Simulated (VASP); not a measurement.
# DyBRh3 (P1) in VASP: density of states with PBE

Aim: the density of states of DyBRh3 with PBE.

Everything below comes from runs of VASP 6.6.1. Logs are shortened: lines on timing, memory, paths and dates and some standing lists are left out, and cuts for length are marked.

## Step 1: The cell of the first run

The typed cell holds 5 atoms: a = 4.268 Å, b = 4.225 Å, c = 4.273 Å, α = 89.25°, β = 89.76°, γ = 88.96°.

## Step 2: Density of states, PBE, collinear spin, ferrimagnetic start

The input, POSCAR:

```
DyBRh3
1.0
    4.2676710000      0.0384770000      0.0086440000
    0.0384770000      4.2247440000      0.0277860000
    0.0086440000      0.0277860000      4.2724050000
B Rh Dy
1 3 1
Direct
    0.5022480000      0.4865510000      0.4839100000
    0.9793370000      0.5179030000      0.4876990000
    0.4885520000      0.9946320000      0.5111670000
    0.5076730000      0.4782460000      0.0115210000
    0.0091870000      0.0215280000      0.9930120000
```

The input, INCAR.step1:

```
SYSTEM = DyBRh3
PREC     = Accurate       ! precision mode
ENCUT    = 520            ! plane-wave cutoff, eV
EDIFF    = 1E-6           ! SCF threshold, eV
ISMEAR   = -1             ! smearing method
SIGMA    = 0.1087         ! smearing width, eV
LREAL    = .FALSE.        ! projectors in reciprocal space
LASPH    = .TRUE.         ! aspherical terms in the spheres
NELM     = 150            ! most SCF steps
ALGO     = Normal         ! electronic algorithm
ISIF     = 2              ! what is computed and relaxed
LWAVE    = .FALSE.        ! write WAVECAR
LCHARG   = .TRUE.         ! write CHGCAR
ISPIN    = 2              ! spin polarisation
MAGMOM   = 0 1 -1 1 -5    ! initial moments
LMAXMIX  = 6              ! l up to which the mixer works
GGA      = PE             ! functional
NBANDS   = 46             ! bands
```

The input, KPOINTS.step1:

```
Automatic mesh
0
Gamma
  4 4 4
  0 0 0.5
```

The input, INCAR.step2:

```
SYSTEM = DyBRh3
PREC     = Accurate       ! precision mode
ENCUT    = 520            ! plane-wave cutoff, eV
EDIFF    = 1E-6           ! SCF threshold, eV
ISMEAR   = -5             ! smearing method
SIGMA    = 0.1087         ! smearing width, eV
LREAL    = .FALSE.        ! projectors in reciprocal space
LASPH    = .TRUE.         ! aspherical terms in the spheres
NELM     = 150            ! most SCF steps
ALGO     = Normal         ! electronic algorithm
ISIF     = 2              ! what is computed and relaxed
LWAVE    = .FALSE.        ! write WAVECAR
LCHARG   = .FALSE.        ! write CHGCAR
ISPIN    = 2              ! spin polarisation
MAGMOM   = 0 1 -1 1 -5    ! initial moments
LORBIT   = 11             ! projections on sites
LMAXMIX  = 6              ! l up to which the mixer works
GGA      = PE             ! functional
NEDOS    = 1001           ! points of the DOS
ICHARG   = 11             ! starting density
```

The input, KPOINTS.step2:

```
regular mesh
0
G
  6 6 6
  0 0 0
```

Potentials or basis: VASP PAW PBE potentials, release 64 (B, Rh_pv, Dy).

Run with:

```console
$ cat potpaw_PBE.64/B/POTCAR potpaw_PBE.64/Rh_pv/POTCAR potpaw_PBE.64/Dy/POTCAR > POTCAR
$ cp INCAR.step1 INCAR
$ cp KPOINTS.step1 KPOINTS
$ mpirun -np 1 vasp_std > vasp.out
$ cp INCAR.step2 INCAR
$ cp KPOINTS.step2 KPOINTS
$ mpirun -np 1 vasp_std > vasp.out
```

OUTCAR:

```text
SYSTEM = DyBRh3
   PREC = Accurate
   ENCUT = 520
   EDIFF = 1E-6
   ISMEAR = -5
   LREAL = .FALSE.
   LASPH = .TRUE.
   NELM = 150
   ISIF = 2
   ISPIN = 2
   LORBIT = 11
   GGA = PE
   ICHARG = 11

 ion  position               nearest neighbor table
   1  0.502  0.487  0.484-   4 2.02   2 2.04   3 2.08   3 2.15   2 2.23   4 2.25
   2  0.979  0.518  0.488-   1 2.04   1 2.23   4 2.88   3 2.88   5 2.98   5 2.99   3 2.99   5 3.00
                             4 3.01   4 3.03   5 3.06   3 3.07   3 3.07   4 3.18
   3  0.489  0.995  0.511-   1 2.08   1 2.15   2 2.88   5 2.90   4 2.94   4 2.98   2 2.99   5 3.02
                             4 3.03   5 3.04   4 3.07   2 3.07   2 3.07   5 3.13
   4  0.508  0.478  0.012-   1 2.02   1 2.25   5 2.86   2 2.88   5 2.90   3 2.94   3 2.98   2 3.01
                             2 3.03   3 3.03   3 3.07   5 3.10   5 3.17   2 3.18
   5  0.009  0.022  0.993-   4 2.86   3 2.90   4 2.90   2 2.98   2 2.99   2 3.00   3 3.02   3 3.04
                             2 3.06   4 3.10   3 3.13   4 3.17

  LATTYP: Found a triclinic cell.
 ALAT       =     4.2250105807
 B/A-ratio  =     1.0101402402
 C/A-ratio  =     1.0112410410
 COS(alpha) =     0.0041070425
 COS(beta)  =     0.0130978597
 COS(gamma) =     0.0181348615

  Lattice vectors:

 A1 = (  -0.0384770000,  -4.2247440000,  -0.0277860000)
 A2 = (  -4.2676710000,  -0.0384770000,  -0.0086440000)
 A3 = (  -0.0086440000,  -0.0277860000,  -4.2724050000)

Analysis of symmetry for initial positions (statically):
=====================================================================
 Subroutine PRICEL returns:
 Original cell was already a primitive cell.

 Routine SETGRP: Setting up the symmetry group for a
 triclinic supercell.

 Subroutine GETGRP returns: Found  1 space group operations
 (whereof  1 operations were pure point group operations)
 out of a pool of  2 trial point group operations.

The static configuration has the point symmetry C_1 .

Analysis of symmetry for dynamics (positions and initial velocities):
=====================================================================
 Subroutine PRICEL returns:
 Original cell was already a primitive cell.

 Routine SETGRP: Setting up the symmetry group for a
 triclinic supercell.

 Subroutine GETGRP returns: Found  1 space group operations
 (whereof  1 operations were pure point group operations)
 out of a pool of  2 trial point group operations.

The dynamic configuration has the point symmetry C_1 .

Analysis of structural, dynamic, and magnetic symmetry:
=====================================================================
 Subroutine PRICEL returns:
 Original cell was already a primitive cell.

 Routine SETGRP: Setting up the symmetry group for a
 triclinic supercell.

 Subroutine GETGRP returns: Found  1 space group operations
 (whereof  1 operations were pure point group operations)
 out of a pool of  2 trial point group operations.

The overall configuration has the point symmetry C_1 .

 Subroutine INISYM returns: Found  1 space group operations
 (whereof  1 operations are pure point group operations),
 and found     1 'primitive' translations

----------------------------------------------------------------------------------------

                                     Primitive cell

  volume of cell :      77.0208

  direct lattice vectors                    reciprocal lattice vectors
     4.267671000  0.038477000  0.008644000     0.234339991 -0.002131232 -0.000460260
     0.038477000  4.224744000  0.027786000    -0.002131232  0.236730240 -0.001535286
     0.008644000  0.027786000  4.272405000    -0.000460260 -0.001535286  0.234071123

  length of vectors
     4.267853203  4.225010581  4.272504098     0.234350134  0.236744812  0.234076611

  position of ions in fractional coordinates (direct lattice)
     0.502248000  0.486551000  0.483910000
     0.979337000  0.517903000  0.487699000
     0.488552000  0.994632000  0.511167000
     0.507673000  0.478246000  0.011521000
     0.009187000  0.021528000  0.993012000

  ion indices of the primitive-cell ions
   primitive index   ion index
                 1           1
                 2           2
                 3           3
                 4           4
                 5           5

[... 30 lines left out ...]
  0.000000  0.000000  0.000000      1.000000
  0.166667  0.000000  0.000000      2.000000
  0.333333 -0.000000  0.000000      2.000000
  0.500000  0.000000 -0.000000      1.000000
 -0.000000  0.166667 -0.000000      2.000000
  0.166667  0.166667 -0.000000      2.000000
[... 16 lines left out ...]
  0.333333  0.000000  0.166667      2.000000
  0.500000  0.000000  0.166667      2.000000
 [... further k-points ...]
   k-points           NKPTS =    112   k-points in BZ     NKDIM =    112   number of bands    NBANDS=     42
   number of dos      NEDOS =   1001   number of ions     NIONS =      5
   total plane-waves  NPLWV =  32768
   dimension x,y,z NGX =    32 NGY =   32 NGZ =   32
   dimension x,y,z NGXF=    64 NGYF=   64 NGZF=   64
   ions per type =               1   3   1
   NGX,Y,Z   is equivalent  to a cutoff of  12.46, 12.59, 12.45 a.u.
   NGXF,Y,Z  is equivalent  to a cutoff of  24.93, 25.18, 24.90 a.u.
 SYSTEM =  DyBRh3
   PREC   = accura    normal or accurate (medium, high low for compatibility)
   ISTART =      0    job   : 0-new  1-cont  2-samecut
   ICHARG =     11    charge: 1-file 2-atom 10-const
   ISPIN  =      2    spin polarized calculation?
   LNONCOLLINEAR =      F non collinear calculations
   LSORBIT =      F    spin-orbit coupling
   LASPH  =      T    aspherical Exc in radial PAW
   ENCUT  =  520.0 eV  38.22 Ry    6.18 a.u.   7.94  7.86  7.94*2*pi/ulx,y,z
   NELM   =    150;   NELMIN=  2; NELMDL=  0     # of ELM steps
   EDIFF  = 0.1E-05   stopping-criterion for ELM
   LREAL  =      F    real-space projection
   EDIFFG = 0.1E-04   stopping-criterion for IOM
   NSW    =      0    number of steps for IOM
   IBRION =     -1    ionic relax: 0-MD 1-quasi-New 2-CG
   NFREE  =      0    steps in history (QN), initial steepest desc. (CG)
   ISIF   =      2    stress and relaxation
   ISYM   =      2    0-nonsym 1-usesym 2-fastsym
   POTIM  = 0.5000    time-step for ionic-motion
   TEBEG  =    0.0;   TEEND  =   0.0 temperature during run
   PSTRESS=    0.0 pullay stress
   NELECT =      68.0000    total number of electrons
   NUPDOWN=      -1.0000    fix difference up-down
   EMIN   =  10.00;   EMAX   =-10.00  energy-range for DOS
   EFERMI =   0.00;   METHOD = LEGACY
   ISMEAR =    -5;   SIGMA  =   0.11  broadening in eV -4-tet -1-fermi 0-gaus
   EFERMI_NEDOS =   21; number of points for ismear=-14 and -15
   IALGO  =     38    algorithm
   IMIX   =      4    mixing-type and parameters
     AMIX     =   0.40;   BMIX     =  1.00
     AMIX_MAG =   1.60;   BMIX_MAG =  1.00
  volume/ion in A,a.u.               =      15.40       103.95
  Fermi-wavevector in a.u.,A,eV,Ry     =   1.570514  2.967841 33.558971  2.466515
  Thomas-Fermi vector in A             =   2.672236
   LORBIT       =     11    0 simple, 1 ext, 2 COOP (PROOUT), +10 PAW based schemes
   GGA     = PE    functional components
   LHFCALC =     F    Hartree Fock is set to
   AEXX    =    0.0000 exact exchange contribution
   IVDW    =     0    specifies the selected vdW correction
   LEPSILON=     F    determine dielectric tensor
   LRPA    =     F    only Hartree local field effects (RPA)
 spin polarized calculation
 Fermi weights with tetrahedron method with Bloechl corrections
  energy-cutoff  :      520.00
  volume of cell :       77.02
 maximum number of plane-waves:      2096

 number of electron      68.0000009 magnetization      -5.0724758

 Free energy of the ion-electron system (eV)
  ---------------------------------------------------
  ext. energy  EPLUGINS =         0.00000000
  ---------------------------------------------------
  free energy    TOTEN  =       -39.54372161 eV

  energy without entropy =      -39.54372161  energy(sigma->0) =      -39.54372161

 E-fermi :   7.4309     XC(G=0): -12.5820

 val. band max:        7.5140925272   @ k =   0.5000   0.5000   0.5000
 cond. band min:       7.4099529583   @ k =   0.1667   0.5000   0.3333
 fundamental gap:     -0.1041395689
 Fermi energy:         7.4308672262

 spin component 1

 k-point     1 :       0.0000    0.0000    0.0000
  band No.  band energies     occupation
      1     -38.7583      1.00000
      2     -38.7494      1.00000
      3     -38.7303      1.00000
      4     -38.2984      1.00000
      5     -38.2939      1.00000
      6     -38.2886      1.00000
[... 1069 lines left out ...]
     41      11.6243      0.00000
     42      11.9886      0.00000

 [... further k-points ...]

 spin component 2

 k-point     1 :       0.0000    0.0000    0.0000
  band No.  band energies     occupation
      1     -39.1991      1.00000
      2     -38.7919      1.00000
      3     -38.7863      1.00000
      4     -38.7623      1.00000
      5     -38.3477      1.00000
      6     -38.3388      1.00000
[... 1069 lines left out ...]
     41      11.4072      0.00000
     42      11.8125      0.00000

 [... further k-points ...]
[... 5 lines left out ...]
  --------------------------------------------------------------------------------------
  -------------------------------------------------------------------------------------
  Total       -5.8916806     -6.0229408     -6.2922556     -1.0507548     -0.5251722      0.1372099
  in kB     -122.5580804   -125.2885412   -130.8907964    -21.8576837    -10.9245735      2.8542256
  external PRESSURE =    -126.2458060 kB  Pullay stress =       0.0000000 kB

 VOLUME and BASIS-vectors are now :
 -----------------------------------------------------------------------------
  energy-cutoff  :      520.00
  volume of cell :       77.02
      direct lattice vectors                 reciprocal lattice vectors
     4.267671000  0.038477000  0.008644000     0.234339991 -0.002131232 -0.000460260
     0.038477000  4.224744000  0.027786000    -0.002131232  0.236730240 -0.001535286
     0.008644000  0.027786000  4.272405000    -0.000460260 -0.001535286  0.234071123

 POSITION                                       TOTAL-FORCE (eV/Angst)
 -----------------------------------------------------------------------------------
      2.16633      2.08832      2.08532        -0.736208      0.275534      0.912567
      4.20363      2.23924      2.10650         1.147688     -0.229067      0.336387
      2.12767      4.23507      2.21577         0.113228     -0.164706     -0.176597
      2.18508      2.04032      0.06690        -0.284635      0.698762     -1.221383
      0.04862      0.11890      4.24323        -0.240073     -0.580523      0.149026
 -----------------------------------------------------------------------------------
    total drift:                               -0.012417     -0.020378      0.015355

  FREE ENERGIE OF THE ION-ELECTRON SYSTEM (eV)
  ---------------------------------------------------
  free  energy   TOTEN  =       -39.5437216079 eV

  energy  without entropy=      -39.5437216079  energy(sigma->0) =      -39.54372161

 total charge

# of ion       s       p       d       f       tot
--------------------------------------------------
    1        0.745   1.109   0.000   0.000   1.855
    2        0.363   6.242   7.205   0.000  13.810
    3        0.365   6.247   7.214   0.000  13.825
    4        0.364   6.244   7.211   0.000  13.819
    5        2.137   5.864   0.575   9.261  17.836
--------------------------------------------------
tot          3.975  25.705  22.205   9.261  61.146

 magnetization (x)

# of ion       s       p       d       f       tot
--------------------------------------------------
    1        0.000  -0.001   0.000   0.000  -0.001
    2       -0.000  -0.004  -0.088   0.000  -0.092
    3        0.000  -0.004  -0.076   0.000  -0.080
    4       -0.000  -0.005  -0.098   0.000  -0.103
    5       -0.011   0.052  -0.039  -4.665  -4.662
--------------------------------------------------
tot         -0.011   0.038  -0.300  -4.665  -4.938
```

Run time: 20 min. Hardware: 1 thread of Intel Xeon Platinum 8559C (Emerald Rapids), shared host; peak memory 0.63 GiB.

Results:

* Net moment: -5.07 μB per cell
* Site moments: B -0.00; Rh -0.09, -0.08, -0.10; Dy -4.66 μB
* Valence electrons inside the program's atomic spheres: B 1.85; Rh 13.81, 13.82; Dy 17.84

Levels at points of the mesh, in eV from the Fermi level:
Spin up:
| k point | band 28 | band 29 | band 30 | band 31 | band 32 | band 33 | band 34 | band 35 | band 36 | band 37 |
| --- | --- | --- | --- | --- | --- | --- | --- | --- | --- | --- |
| (0.00, 0.00, 0.00) | -0.29 | -0.13 | -0.02 | 0.09 | 0.29 | 0.34 | 0.40 | 0.54 | 0.68 | 0.72 |
| (0.50, 0.00, 0.00) | -0.95 | -0.60 | -0.07 | -0.03 | 0.07 | 0.31 | 0.73 | 0.80 | 0.81 | 1.14 |
| (0.00, 0.50, 0.00) | -1.07 | -0.66 | -0.06 | -0.02 | -0.01 | 0.24 | 0.76 | 0.78 | 0.80 | 1.09 |
| (0.50, 0.50, 0.00) | -0.94 | -0.85 | -0.18 | -0.07 | -0.02 | 0.00 | 0.71 | 0.74 | 0.95 | 0.99 |
| (0.00, 0.00, 0.50) | -0.96 | -0.57 | -0.07 | -0.04 | 0.06 | 0.31 | 0.72 | 0.80 | 0.81 | 1.13 |
| (0.50, 0.00, 0.50) | -1.01 | -0.98 | -0.14 | -0.06 | 0.01 | 0.02 | 0.66 | 0.68 | 0.74 | 1.29 |
| (0.00, 0.50, 0.50) | -0.97 | -0.82 | -0.15 | -0.05 | -0.03 | -0.03 | 0.69 | 0.75 | 0.95 | 1.00 |
| (0.50, 0.50, 0.50) | -0.13 | -0.11 | 0.09 | 0.15 | 0.23 | 0.63 | 0.71 | 0.72 | 1.05 | 1.81 |
Spin down:
```csv
k point,band 35,band 36,band 37,band 38,band 39,band 40
"(0.00, 0.00, 0.00)",-0.21,0.26,0.30,0.36,0.46,3.67
"(0.50, 0.00, 0.00)",-0.88,-0.61,0.27,1.86,1.89,3.31
"(0.00, 0.50, 0.00)",-0.99,-0.68,0.19,1.88,1.93,3.29
"(0.50, 0.50, 0.00)",-0.90,-0.70,-0.32,1.35,1.66,3.21
"(0.00, 0.00, 0.50)",-0.88,-0.58,0.27,1.89,1.93,3.28
"(0.50, 0.00, 0.50)",-1.04,-0.81,-0.27,1.41,1.44,3.38
"(0.00, 0.50, 0.50)",-0.88,-0.72,-0.31,1.41,1.57,3.21
"(0.50, 0.50, 0.50)",0.08,0.17,1.58,1.63,1.79,2.08
```

Caveat: the k points lie up to 0.37 Å⁻¹ apart; the magnetic or orbital state may not be the lowest; spin-orbit coupling is left out, which moves the levels of the heavy elements; without U or exact exchange the f levels are misplaced, which can shift volumes; tetrahedron occupations give inexact forces and stress in metals. The state reached can hang on the start; a lower one may exist.
